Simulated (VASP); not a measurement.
A (110) film of GaN (zinc blende), modelled as strained bulk without vacuum. The strain is uniaxial along the in-plane [001] axis, with the other in-plane axis held at its unstrained length, and normal axis and ions relaxed with LDA. Gaps from mBJ in VASP (PAW), over mesh and path in the film cell's folded zone.

```
strain (%)  gap (eV)
----------  --------
-1             3.037
+1             2.969
```

Q: Take the line through the two rows and predict the gap at +2 %.

A: The slope is -0.034 eV per cent, which gives 3.003 + (-0.034)(+2) = 2.94 eV. The run gave 2.90 eV, -0.04 eV from the line. Strain of either sign splits the top of the valence band, so the gap need not follow one line through zero strain.

The compound is GaN in the zinc blende structure, a metastable form; wurtzite is the usual one.
